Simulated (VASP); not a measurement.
Computed with PBE GGA + U (Dudarev), VASP's PBE PAW potentials (set 64) (plane waves; VASP 6.6.1).

The input files of a VASP run:

**POSCAR**
```
MoSe2
1
    3.3489900000     0.0000000000     0.0000000000
   -1.6744950000     2.9003100000     0.0000000000
    0.0000000000     0.0000000000    13.9927480000
Mo Se
2 4
Direct
  0.0000000000   0.0000000000   0.2500000000
  0.0000000000   0.0000000000   0.7500000000
  0.3333330000   0.6666670000   0.3689500000
  0.6666670000   0.3333330000   0.6310500000
  0.6666670000   0.3333330000   0.8689500000
  0.3333330000   0.6666670000   0.1310500000
```

File KPOINTS:
```
Automatic mesh
0
Gamma
7 7 2
0 0 0
```

### INCAR
```
SYSTEM = MoSe2
PREC = Accurate
ENCUT = 300
EDIFF = 1E-6
NELM = 100
ALGO = Normal
LREAL = .FALSE.
LASPH = .TRUE.
ISMEAR = 0
SIGMA = 0.01
GGA = PE
LMAXMIX = 4
LWAVE = .FALSE.
LCHARG = .FALSE.
ISIF = 2
LDAU = .TRUE.
LDAUTYPE = 2
LDAUL = 2 -1
LDAUU = 8.0 0
LDAUJ = 0 0
```

POTCAR, in this order: Mo_sv Se (PBE.64 set). Program: vasp_std.

Output

**OSZICAR**
```
       N       E                     dE             d eps       ncg     rms          rms(c)
DAV:   1     0.315491561829E+03    0.31549E+03   -0.22664E+04  1232   0.101E+03
DAV:   2    -0.636513289874E+01   -0.32186E+03   -0.31513E+03  1259   0.294E+02
DAV:   3    -0.238883307610E+02   -0.17523E+02   -0.17421E+02  1252   0.585E+01
DAV:   4    -0.242994863513E+02   -0.41116E+00   -0.41055E+00  1275   0.832E+00
DAV:   5    -0.243088143637E+02   -0.93280E-02   -0.93248E-02  1285   0.109E+00    0.229E+01
DAV:   6    -0.218546548153E+02    0.24542E+01   -0.27347E+01  1102   0.267E+01    0.787E+00
DAV:   7    -0.211863460594E+02    0.66831E+00   -0.82639E+00  1150   0.138E+01    0.424E+00
DAV:   8    -0.210439348672E+02    0.14241E+00   -0.74299E-01  1333   0.452E+00    0.146E+00
DAV:   9    -0.210461768454E+02   -0.22420E-02   -0.97335E-02  1185   0.149E+00    0.690E-01
DAV:  10    -0.210455212655E+02    0.65558E-03   -0.25624E-02  1310   0.933E-01    0.203E-01
DAV:  11    -0.210481003097E+02   -0.25790E-02   -0.60067E-03  1310   0.306E-01    0.148E-01
DAV:  12    -0.210498863583E+02   -0.17860E-02   -0.51248E-03  1183   0.252E-01    0.108E-01
DAV:  13    -0.210525025470E+02   -0.26162E-02   -0.13326E-02  1155   0.373E-01    0.930E-02
DAV:  14    -0.210557790307E+02   -0.32765E-02   -0.66117E-02  1183   0.848E-01    0.126E-01
DAV:  15    -0.210562556080E+02   -0.47658E-03   -0.87924E-03  1183   0.318E-01    0.623E-02
DAV:  16    -0.210563465423E+02   -0.90934E-04   -0.11246E-03  1254   0.112E-01    0.373E-02
DAV:  17    -0.210563986785E+02   -0.52136E-04   -0.60446E-04  1222   0.820E-02    0.201E-02
DAV:  18    -0.210564538959E+02   -0.55217E-04   -0.18573E-03  1194   0.142E-01    0.113E-02
DAV:  19    -0.210564340088E+02    0.19887E-04   -0.27403E-05  1039   0.237E-02    0.540E-03
DAV:  20    -0.210564230090E+02    0.11000E-04   -0.34912E-05  1082   0.204E-02    0.438E-03
DAV:  21    -0.210564275333E+02   -0.45243E-05   -0.98010E-06   937   0.109E-02    0.340E-03
DAV:  22    -0.210564266246E+02    0.90865E-06   -0.14557E-06   699   0.535E-03
   1 F= -.21056427E+02 E0= -.21056427E+02  d E =-.745608-158
```

### OUTCAR
```
------------------------ aborting loop because EDIFF is reached ----------------------------------------
  FORCE on cell =-STRESS in cart. coord.  units (eV):
  Direction    XX          YY          ZZ          XY          YZ          ZX
  --------------------------------------------------------------------------------------
  Total        2.3110848      2.3110841      3.3799815      0.0000000      0.0000000      0.0000000
  in kB       27.2436424     27.2436346     39.8440632      0.0000000      0.0000000      0.0000000
  external PRESSURE =      31.4437800 kB  Pullay stress =       0.0000000 kB
  volume of cell :      135.91
      direct lattice vectors                 reciprocal lattice vectors
     3.348990000  0.000000000  0.000000000     0.298597488  0.172395365  0.000000000
    -1.674495000  2.900310000  0.000000000     0.000000000  0.344790729  0.000000000
     0.000000000  0.000000000 13.992748000     0.000000000  0.000000000  0.071465591
  FREE ENERGIE OF THE ION-ELECTRON SYSTEM (eV)
  ---------------------------------------------------
  free  energy   TOTEN  =       -21.0564266246 eV

  energy  without entropy=      -21.0564266246  energy(sigma->0) =      -21.05642662
```
(Selected blocks of OUTCAR.)

File OUTCAR:
```
 val. band max:        4.8619450463   @ k =   0.0000   0.0000   0.0000

 cond. band min:       6.1280954457   @ k =   0.2857   0.2857   0.0000


 Fermi energy:         5.0501841222

 k-point     1 :       0.0000    0.0000    0.0000
  band No.  band energies     occupation
      1     -56.8355      2.00000
      2     -56.8350      2.00000
      3     -30.8955      2.00000
      4     -30.8955      2.00000
      5     -30.8954      2.00000
      6     -30.8954      2.00000
      7     -30.7676      2.00000
      8     -30.7674      2.00000
      9      -9.2422      2.00000
     10      -9.1488      2.00000
     11      -8.2179      2.00000
     12      -8.0686      2.00000
     13      -0.8385      2.00000
     14      -0.3161      2.00000
     15       2.4947      2.00000
     16       2.9591      2.00000
     17       2.9591      2.00000
     18       2.9665      2.00000
     19       2.9665      2.00000
     20       3.9764      2.00000
     21       3.9764      2.00000
     22       3.9827      2.00000
     23       3.9827      2.00000
     24       3.9925      2.00000
     25       4.1562      2.00000
     26       4.8619      2.00000
     27       7.7841      0.00000
     28       7.7841      0.00000
     29       7.8463      0.00000
     30       7.8465      0.00000
     31       8.0079      0.00000

 k-point     2 :       0.1429   -0.0000    0.0000
  band No.  band energies     occupation
      1     -56.8316      2.00000
      2     -56.8316      2.00000
      3     -30.9353      2.00000
      4     -30.9353      2.00000
      5     -30.9047      2.00000
      6     -30.9047      2.00000
      7     -30.7594      2.00000
      8     -30.7593      2.00000
      9      -8.9820      2.00000
     10      -8.8911      2.00000
     11      -8.0679      2.00000
     12      -7.9298      2.00000
     13      -0.5083      2.00000
     14       0.0088      2.00000
     15       2.1922      2.00000
     16       2.2258      2.00000
     17       2.2463      2.00000
...
```

At this cut-off the stress carries a Pulay error, which pulls relaxed volumes low.

The structure comes from a computed database's MoSe2 entry; how it stands against other phases isn't given here. The cell was not relaxed at this level. The run is one of a series of settings (LDAU = .TRUE., LDAUJ = 0 0, LDAUL = 2 -1, LDAUTYPE = 2, LDAUU = 8.0 0 against the base run), some of them coarse on purpose.
